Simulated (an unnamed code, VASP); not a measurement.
# As (arsenene bilayer, AB) in two plane-wave programs

Wanted: the spread between two codes on one cell, functional and k mesh. The cell is taken from a series of runs on this material, whose earlier steps may have relaxed, scaled, displaced or heated it; both programs get it as it stands.

Calculated with the unnamed code; plane waves, with VASP 6.6.1 beside it; PBE with D3(BJ).

## 1. Set-up

The cell holds 4 atoms: 4 As. Cell: a = 3.669 Å, b = 3.669 Å, c = 22.925 Å, α = 90.0°, β = 90.0°, γ = 120.0°. Vacuum lies along c.

## 2. VASP: single point, PBE with D3(BJ)

A single point takes one fixed geometry, so differences don't come from the geometry; what else differs is listed under the comparison.

Lines of VASP's logs that name or quote its potential files are left out.

Contents of INCAR:

```
SYSTEM = As
PREC = Accurate
ENCUT = 400
EDIFF = 1E-06
NELM = 120
ISMEAR = -1
SIGMA = 0.02585
LREAL = .FALSE.
ALGO = Normal
GGA = PE
IVDW = 12
NBANDS = 16
LORBIT = 11
LWAVE = .FALSE.
LCHARG = .FALSE.
ISIF = 2
LDIPOL = .TRUE.
IDIPOL = 3
DIPOL = 0.5 0.5 0.5
LVHAR = .TRUE.
LASPH = .TRUE.
GGA_COMPAT = .FALSE.
EFERMI = MIDGAP
NELMDL = -8
```

Contents of POSCAR:

```
As
1.0
    3.6692226233      0.0000000000      0.0000000000
   -1.8346113117      3.1776400040      0.0000000000
    0.0000000000      0.0000000000     22.9245467578
As
4
Direct
    0.6666666667      0.3333333333      0.3925922765
    0.3333333334      0.6666666666      0.4512886242
    0.0000000000      1.0000000000      0.5487113758
    0.6666666667      0.3333333333      0.6074077235
```

Contents of KPOINTS:

```
Automatic mesh
0
Gamma
18 18 1
0 0 0
```

Potentials, in the order of the species: As (PBE family, release 64).

Command:

```
> mpirun -np 1 vasp_std
```

Numbers of over 12 decimals in the logs are rounded to 6 here.

Output:

```text
[banner, memory and clock lines left out]
running    1 mpi-ranks, on    1 nodes
 distrk:  each k-point on    1 cores,    1 groups
 distr:  one band on    1 cores,    1 groups

 POSCAR found type information on POSCAR As
 POSCAR found :  1 types and       4 ions
 LDA part: xc-table for (Slater+PW92), standard interpolation
 POSCAR, INCAR and KPOINTS ok, starting setup
 FFT: planning ... GRIDC
 FFT: planning ... GRID_SOFT
 FFT: planning ... GRID
 WAVECAR not read
 entering main loop
       N       E                     dE             d eps       ncg     rms          rms(c)
DAV:   1     0.113078922932E+03    0.11308E+03   -0.57443E+03  1184   0.732E+02
DAV:   2    -0.683277298350E+01   -0.11991E+03   -0.11546E+03  1704   0.144E+02
DAV:   3    -0.184012679720E+02   -0.11568E+02   -0.11506E+02  1672   0.533E+01
DAV:   4    -0.186461573218E+02   -0.24489E+00   -0.24088E+00  1648   0.915E+00
DAV:   5    -0.186515652529E+02   -0.54079E-02   -0.54075E-02  1648   0.124E+00
DAV:   6    -0.186517258170E+02   -0.16056E-03   -0.16056E-03  1704   0.213E-01
DAV:   7    -0.186517308706E+02   -0.50537E-05   -0.50535E-05  1672   0.321E-02
DAV:   8    -0.186517311062E+02   -0.23558E-06   -0.23567E-06  1424   0.658E-03    0.473E+00
DAV:   9    -0.186005819716E+02    0.51149E-01   -0.29699E-02  1536   0.922E-01    0.284E+00
DAV:  10    -0.185728368859E+02    0.27745E-01   -0.64558E-02  1592   0.137E+00    0.149E-01
DAV:  11    -0.185729013500E+02   -0.64464E-04   -0.15537E-03  1648   0.223E-01    0.948E-02
DAV:  12    -0.185729012984E+02    0.51638E-07   -0.65314E-04  1688   0.138E-01    0.328E-02
DAV:  13    -0.185728422075E+02    0.59091E-04   -0.12230E-04  1696   0.565E-02    0.175E-02
DAV:  14    -0.185728429249E+02   -0.71736E-06   -0.84138E-05  1648   0.366E-02    0.828E-03
DAV:  15    -0.185728767282E+02   -0.33803E-04   -0.92487E-06  1424   0.134E-02    0.555E-03
DAV:  16    -0.185729838272E+02   -0.10710E-03   -0.29932E-05  1520   0.179E-02    0.249E-03
DAV:  17    -0.185730133023E+02   -0.29475E-04   -0.22611E-06  1424   0.543E-03    0.117E-03
DAV:  18    -0.185730309681E+02   -0.17666E-04   -0.12149E-06  1344   0.352E-03    0.775E-04
DAV:  19    -0.185730371129E+02   -0.61448E-05   -0.19188E-07  1320   0.120E-03    0.275E-04
DAV:  20    -0.185730399110E+02   -0.27981E-05   -0.19159E-07  1248   0.944E-04    0.238E-04
DAV:  21    -0.185730408517E+02   -0.94071E-06   -0.39321E-08  1256   0.477E-04
   1 F= -.19791415E+02 E0= -.19790885E+02  d E =-.105981E-02
```

Parts of OUTCAR (step 2):

```text
ion  position               nearest neighbor table
   1  0.667  0.333  0.393-   2 2.51   2 2.51   2 2.51
   2  0.333  0.667  0.451-   1 2.51   1 2.51   1 2.51
   3  0.000  0.000  0.549-   4 2.51   4 2.51   4 2.51
   4  0.667  0.333  0.607-   3 2.51   3 2.51   3 2.51

  LATTYP: Found a hexagonal cell.
 ALAT       =     3.6692226233
 C/A-ratio  =     6.2477939093

 Subroutine GETGRP returns: Found 12 space group operations
 (whereof  6 operations were pure point group operations)

The static configuration has the point symmetry C_3v.
 The point group associated with its full space group is D_3d.

 Found     37 irreducible k-points:

   k-points           NKPTS =     37   k-points in BZ     NKDIM =     37   number of bands    NBANDS=     16

   dimension x,y,z NGX =    24 NGY =   24 NGZ =  150
   dimension x,y,z NGXF=    48 NGYF=   48 NGZF=  300

   ENCUT  =  400.0 eV  29.40 Ry    5.42 a.u.   5.98  5.98 37.38*2*pi/ulx,y,z

   NELECT =      20.0000    total number of electrons

 k-points in reciprocal lattice and weights: Automatic mesh
   0.00000000  0.00000000  0.00000000       0.003
   0.05555556  0.00000000  0.00000000       0.019
   0.11111111  0.00000000  0.00000000       0.019
   0.16666667  0.00000000  0.00000000       0.019
   0.22222222  0.00000000  0.00000000       0.019
   0.27777778  0.00000000  0.00000000       0.019
   0.33333333  0.00000000  0.00000000       0.019
   0.38888889  0.00000000  0.00000000       0.019
   0.44444444  0.00000000  0.00000000       0.019
[...]
0.33333333  0.27777778  0.00000000       0.037
   0.33333333  0.33333333  0.00000000       0.006

 dipolmoment           0.000000      0.000000      0.000000 electrons x Angstroem

 average (electrostatic) potential at core
       1 -56.4125       2 -56.6001       3 -56.6001       4 -56.4125

 E-fermi :  -0.9774

 k-point     1 :       0.0000    0.0000    0.0000
  band No.  band energies     occupation
    ...
      6      -2.7023      2.00000
      7      -2.7023      2.00000
      8      -2.5181      2.00000
      9      -2.5181      2.00000
     10      -1.4400      2.00000
     11      -0.8635      0.02415
     12       0.4393      0.00000
     13       0.4393      0.00000
     14       1.0386      0.00000
     15       1.4936      0.00000
    ...

 k-point     2 :       0.0556    0.0000    0.0000
  band No.  band energies     occupation
    ...
      6      -3.1219      2.00000
      7      -2.8666      2.00000
      8      -2.8430      2.00000
      9      -2.5536      2.00000
     10      -1.1683      1.99876
     11      -0.4582      0.00000
     12       0.1964      0.00000
     13       0.5327      0.00000
     14       1.2577      0.00000
     15       1.4986      0.00000
    ...

 k-point     3 :       0.1111    0.0000    0.0000
  band No.  band energies     occupation
    ...
      6      -3.7166      2.00000
      7      -3.1441      2.00000
      8      -3.0356      2.00000
      9      -2.7108      2.00000
     10      -1.1336      1.99527
     11      -0.2860      0.00000
     12       0.7042      0.00000
     13       0.7613      0.00000
     14       1.0065      0.00000
     15       1.8447      0.00000
    ...

 Edisp (eV)   -1.21837

  Total       0.20213     0.20213     0.15102    -0.00000     0.00000     0.00000
  in kB       1.21158     1.21158     0.90523    -0.00000     0.00000     0.00000
  external pressure =        1.11 kB  Pullay stress =        0.00 kB

  energy-cutoff  :      400.00
  volume of cell :      267.29
      direct lattice vectors                 reciprocal lattice vectors
     3.669222623  0.000000000  0.000000000     0.272537293  0.157349479  0.000000000
    -1.834611312  3.177640004  0.000000000     0.000000000  0.314698959  0.000000000
     0.000000000  0.000000000 22.924546758     0.000000000  0.000000000  0.043621364

 POSITION                                       TOTAL-FORCE (eV/Angst)
 -----------------------------------------------------------------------------------
      1.83461      1.05921      9.00000         0.000000      0.000000     -0.072759
      0.00000      2.11843     10.34559        -0.000000      0.000000      0.084696
      0.00000      0.00000     12.57896         0.000000      0.000000     -0.084696
      1.83461      1.05921     13.92455        -0.000000     -0.000000      0.072759
 -----------------------------------------------------------------------------------
    total drift:                               -0.000000      0.000000      0.000000

  FREE ENERGIE OF THE ION-ELECTRON SYSTEM (eV)
  ---------------------------------------------------
  free  energy   TOTEN  =       -19.7914147247 eV

  energy  without entropy=      -19.7903549169  energy(sigma->0) =      -19.79088482

 vacuum level on the upper side and lower side of the slab         3.165         3.165

 total charge
# of ion       s       p       d       tot
------------------------------------------
    1        1.296   1.378   0.039   2.712
    2        1.298   1.359   0.054   2.711
    3        1.298   1.359   0.054   2.711
    4        1.296   1.378   0.039   2.712
--------------------------------------------------
tot          5.188   5.474   0.185  10.846

[... 3 further parts left out ...]
```

## 3. The unnamed code: single point, PBE with D3(BJ)

The unnamed code runs on its default PAW (the set named soft_2) files.

The same cell, functional, mesh and smearing now go to the unnamed code, which takes its cutoff from its data sets.

Contents of input.yaml:

```yaml
crystal:
  lattice:
    - [3.6692226233, 0.0, 0.0]
    - [-1.8346113117, 3.177640004, 0.0]
    - [0.0, 0.0, 22.9245467578]
  atoms:
    - { symbol: As, position: [0.6666666667, 0.3333333333, 0.3925922765] }
    - { symbol: As, position: [0.3333333333, 0.6666666667, 0.4512886242] }
    - { symbol: As, position: [0.0, 0.0, 0.5487113758] }
    - { symbol: As, position: [0.6666666667, 0.3333333333, 0.6074077235] }
kpoints:
  mp_grid: { grid: [18, 18, 1] }
  band_path:
    path: [[0, 0, 0], [0.5, 0, 0], [0.33333333, 0.33333333, 0], [0, 0, 0]]
    npoints: 16
hamiltonian:
  xc: pbe
  dispersion: d3bj
scf:
  occupations: { method: fermi_dirac, width: 0.02585 }
  convergence: { dr2_threshold: 1.0e-10 }
efield:
  axis: 3
  dipole_correction: true
  ramp_position: 0.97
  ramp_width: 0.06
  amplitude: 0
output:
  dos: { projected: true, e_range: [-6, 5] }
  write_potential: true
  write_density: true
  volumetric_format: npy
  elf: true
```

Command:

```
> dft run input.yaml --threads 4 --pin off --max-ram 8192MiB --backend cpu --events-out ev --progress --plain --runs-dir out
```

Output:

```text
Engine: dft, x86_64-unknown-linux-gnu
Pseudopotentials: kind: paw
Pseudopotential: As, paw, valence charge 15, recommended cutoff 420 eV (normal), As.paw
Functional definition: PBE
  parameter kappa = 0.804
  parameter beta = 0.066725
  exchange = pbe_x(kappa = kappa, mu = beta*pi^2/3)
  correlation = pbe_c(beta = beta)
Crystal: 4 atoms, lattice volume = 267.288 Å³
Basis set: ecut = 420 eV, 5225 PW (Γ)
Bands: 36, of which v1, the nominal top of the filled ones, is band 30 counted from 1 (29 counted from 0)
Symmetry: 6 space group operations
k-points: 37 of 324 (time reversal used)
Non-local potential: As, projectors of the file, l = 0: 2, l = 1: 2, l = 2: 3, l = 3: 1
PAW form: soft (Blöchl's): semilocal exchange-correlation on the pseudo side does not see the compensation charge
PAW one-centre angular grid: As, 590 points (default); XC on 64 Gauss nodes
Initial density: superposition of atomic densities (neutral atoms: chi_scale 0, normalization atom), corrected by the library's trained network
Initial wavefunctions: pseudopotential atomic-orbital guess
Functional: x = pbe(κ = 0.804, μ = 0.219515), c = pbe(β = 0.066725)
SCF iter   1: F=—  HF=-19425.663213 eV  |F-HF|=—  |Δ(HF+E_count)|=         —  Δρ=1.47e-3  dr2=1.59e-2  ethr=1.77e-3  p=0.000 e·Å  D=1.04e-13 V/Å  ΔV_dip=-0.00 eV  dr2_dipole=3.33e-8  V_vac-E_F(+/−)=4.03/4.03 eV  ⟨swp⟩=8.2  Hψ=5895  notcnv=0  defer=1
efield: sawtooth ramp at fractional position 0.9700 (set: `efield.ramp_position`, or a place that a band, a saddle search or an elastic batch's reference lends), width 0.0600; the density the first Hamiltonian is built on has a dipole p = 0.000 e·Å; the dipole correction subtracts the counter field D = 1.04e-13 V/Å, which shifts the + side's vacuum level by -0.00 eV against the − side's; the planar-averaged density in the ramp window peaks in size at 3.1e-6 e/Å³
preconditioner: auto → LDOS  [insulator: Δε(μ)=0.129 eV  Ē_g=9.005 eV  σ=0.026 eV  W_gap=0.85  n_scr=44 (ndim 8)  ℏωp=10.2 eV  f_vac=0.639  D(μ)=0.24/eV (n_scr^D=2)  ε∞_Penn≈2.3  β→1.0]
SCF iter   2: F=—  HF=-19425.675074 eV  |F-HF|=—  |Δ(HF+E_count)|=   1.19e-2  Δρ=2.23e-3  dr2=9.57e-2  ethr=2.65e-5  p=-0.000 e·Å  D=-4.19e-5 V/Å  ΔV_dip=0.00 eV  dr2_dipole=6.26e-7  V_vac-E_F(+/−)=4.31/4.31 eV  ⟨swp⟩=3.1  Hψ=2744  notcnv=0  defer=50
SCF iter   3: F=—  HF=-19425.662448 eV  |F-HF|=—  |Δ(HF+E_count)|=   1.26e-2  Δρ=8.15e-4  dr2=1.20e-2  ethr=2.65e-5  p=0.000 e·Å  D=1.11e-5 V/Å  ΔV_dip=-0.00 eV  dr2_dipole=1.69e-8  V_vac-E_F(+/−)=4.12/4.12 eV  ⟨swp⟩=3.9  Hψ=2419  notcnv=0  defer=50
SCF iter   4: F=—  HF=-19425.660569 eV  |F-HF|=—  |Δ(HF+E_count)|=   1.88e-3  Δρ=1.32e-4  dr2=1.97e-4  ethr=2.00e-5  p=0.000 e·Å  D=3.46e-6 V/Å  ΔV_dip=-0.00 eV  dr2_dipole=1.91e-9  V_vac-E_F(+/−)=4.14/4.14 eV  ⟨swp⟩=2.0  Hψ=1623  notcnv=0  defer=50
SCF iter   5: F=—  HF=-19425.660560 eV  |F-HF|=—  |Δ(HF+E_count)|=   9.05e-6  Δρ=1.67e-5  dr2=7.52e-7  ethr=3.28e-7  p=-0.000 e·Å  D=-2.97e-6 V/Å  ΔV_dip=0.00 eV  dr2_dipole=3.10e-9  V_vac-E_F(+/−)=4.13/4.13 eV  ⟨swp⟩=2.0  Hψ=1625  notcnv=0  defer=50
SCF iter   6: F=—  HF=-19425.660571 eV  |F-HF|=—  |Δ(HF+E_count)|=   1.11e-5  Δρ=7.35e-6  dr2=2.24e-7  ethr=1.25e-9  p=0.000 e·Å  D=5.54e-6 V/Å  ΔV_dip=-0.00 eV  dr2_dipole=6.60e-9  V_vac-E_F(+/−)=4.13/4.13 eV  ⟨swp⟩=3.0  Hψ=2643  notcnv=0  defer=50
SCF iter   7: F=—  HF=-19425.660571 eV  |F-HF|=—  |Δ(HF+E_count)|=   9.60e-8  Δρ=1.57e-6  dr2=1.74e-8  ethr=3.73e-10  p=-0.000 e·Å  D=-3.30e-6 V/Å  ΔV_dip=0.00 eV  dr2_dipole=3.31e-9  V_vac-E_F(+/−)=4.13/4.13 eV  ⟨swp⟩=2.0  Hψ=2393  notcnv=0  defer=50
SCF iter   8: F=—  HF=-19425.660571 eV  |F-HF|=—  |Δ(HF+E_count)|=   5.19e-9  Δρ=9.79e-7  dr2=2.78e-8  ethr=2.90e-11  p=0.000 e·Å  D=7.18e-6 V/Å  ΔV_dip=-0.00 eV  dr2_dipole=1.05e-8  V_vac-E_F(+/−)=4.13/4.13 eV  ⟨swp⟩=2.0  Hψ=2397  notcnv=0  defer=50
SCF iter   9: F=—  HF=-19425.660571 eV  |F-HF|=—  |Δ(HF+E_count)|=   1.83e-9  Δρ=1.55e-7  dr2=1.75e-10  ethr=2.90e-11  p=0.000 e·Å  D=5.67e-7 V/Å  ΔV_dip=-0.00 eV  dr2_dipole=3.13e-12  V_vac-E_F(+/−)=4.13/4.13 eV  ⟨swp⟩=2.0  Hψ=1442  notcnv=0  defer=50
SCF iter  10: F=-19425.660571 eV  HF=-19425.660571 eV  |F-HF|=3.64e-11  |Δ(HF+E_count)|=  2.91e-11  Δρ=3.87e-8  dr2=7.97e-12  ethr=1.00e-12  p=0.000 e·Å  D=5.06e-7 V/Å  ΔV_dip=-0.00 eV  dr2_dipole=1.78e-13  V_vac-E_F(+/−)=4.13/4.13 eV  ⟨swp⟩=8.5  Hψ=3521  notcnv=0
SCF 1 converged in 10 iterations: F = -19425.660571 eV  dr2 = 7.97e-12
  greatest PAW one-centre occupation: 0.999 electrons in one spin orbital (limit 2), on the As atom at site 1 (counted from 0), in its partial waves of l = 2
NSCF: frozen V_eff on 49 k-points
efield: sawtooth ramp at fractional position 0.9700 (kept from the solve that this one continues, or follows in the run), width 0.0600; the density the first Hamiltonian is built on has a dipole p = 0.000 e·Å; the dipole correction subtracts the counter field D = 5.06e-7 V/Å, which shifts the + side's vacuum level by -0.00 eV against the − side's; the planar-averaged density in the ramp window peaks in size at 6.4e-8 e/Å³
WARN: The output density's exchange-correlation potential varies sharply where the density is thin. Do not read a vacuum level from v_tot or v_xc, or from such a field of the output density. On a cell that repeats whose density bears no net charge and no dipole along the vacuum's axis use v_es (v_loc + v_h of the components); under efield.dipole_correction with no amplitude use v_es + v_field, which holds any externa [...]
SCF converged after 10 iterations
Free energy (F): -19425.660571 eV
Harris-Foulkes:  -19425.660571 eV  (|F-HF|=3.64e-11)
Internal energy: -19425.659734 eV  (E = F + TS)
E sigma→0 (E₀):  -19425.660153 eV
Entropy (-TS):   -0.000837 eV (-0.209 meV/atom)
Fermi energy:    0.732365 eV
Dipole field:    D = 0.000000 V/Å  (p = 0.000000 e·Å, saw-weighted, corrected)
Work function:   Φ+ = 4.1342 eV   Φ− = 4.1342 eV
Levels:          The Fermi level and band energies are counted from a zero that moves with the ramp; work functions are not
--- Per-component energies (eV) ---
  E_band       = -1541.927172
  E_kinetic    = 409.648771
  E_local      = -59762.443767  (includes V_loc(G=0)·N_el)
  E_nonlocal   = -2682.842022
  E_hartree    = 29938.891784
  E_xc         = -316.436088
  E_vxc        = -316.078408  (∫ρ·V_xc dr)
  E_paw        = -7338.333978  (= ΣΔE_a)
  E_vpaw       = 932.004863  (= ΣTr[D̂ρ^β])
  E_aug_tail   = 0.000028  (compensation charges beyond the density's cutoff)
  E_efield     = 0.000000  (sawtooth field / dipole correction)
  E_vefield    = 0.000000  (∫n·V_field dr)
  E_ewald      = 20327.074035
  E_disp       = -1.218496  (pairwise vdW)
  E_smearing   = -0.000837  (= −TS)
  E_closure    = -0.000000  (closes the sum)
  Σ components = -19425.660571   (vs F -19425.660571, Δ=0.00e0)
--- Band table (eV; the first three rows and the last of 37) ---
  k-point 0: bands = [... 26 lower, -0.9841, -0.7981, -0.7981, 0.2692, 0.8695, 2.1510, 2.1510, 2.7567, ... 2 higher]
  k-point 1: bands = [... 26 lower, -1.1494, -1.1245, -0.8335, 0.5368, 1.2710, 1.9111, 2.2439, 2.9742, ... 2 higher]
  k-point 2: bands = [... 26 lower, -1.4252, -1.3316, -0.9903, 0.5656, 1.4352, 2.4256, 2.4710, 2.7204, ... 2 higher]
  k-point 36: bands = [... 26 lower, -3.2301, -2.6279, -2.6279, -1.9160, 1.9306, 1.9306, 2.9820, 4.7570, ... 2 higher]
```

It took 25 s on 4 threads of Intel Xeon at 2.50GHz (Skylake/Cascade Lake), shared host; peak memory 0.78 GiB.

Reading the cycles: dr2 is the Hartree energy of the density residual (eV), the measure of convergence; HF is the Harris–Foulkes estimate of the energy, which meets the free energy F at convergence.

## 4. Comparison

Known differences besides the potentials themselves: the data sets hold 60 valence electrons in the unnamed code (on its default PAW (the set named soft_2) files) and 20 in VASP; the cutoff is 420 eV in the unnamed code and 400 eV in VASP. Total energies have different zeros and are not compared.

Compared:

```tsv
quantity	unnamed code	VASP	difference
gap on the k mesh (eV)	0.109	0.088	+0.021
```

A gap on the mesh is an upper bound, since the band edges may lie between its points. Where the cell holds vacuum, a pressure given here is an average over it and none of the material.

## 5. Summary of results

```json
{"difference in gap on the k mesh (single point, PBE with D3(BJ))": "0.021 eV"}
```

**Reading.** The difference in gap on the k mesh is 0.021 eV (single point, PBE with D3(BJ)), within the 0.08 eV picked in this series as the mark of a large difference. The data sets hold unlike numbers of valence electrons (60 in the unnamed code and 20 in VASP), so part of the differences may come from the potentials. Such differences can come from data sets, numerical settings and the points named under the comparisons, not from the functional's error against experiment.

[Lines on the potential files, build, host, timing and source positions are cut from VASP's logs without a mark.]

[Logs are printed without paths, hosts, clocks, repeated set-up lines and the standing remarks that a program may print on its own settings, such as how far it seeks lower states.]

[Hosts, paths, dates, database ids (printed as entryN), source tags and the programs' standing remarks are cut or masked in the printed files.]

[VASP runs that did not converge can be left out without a line of their own.]
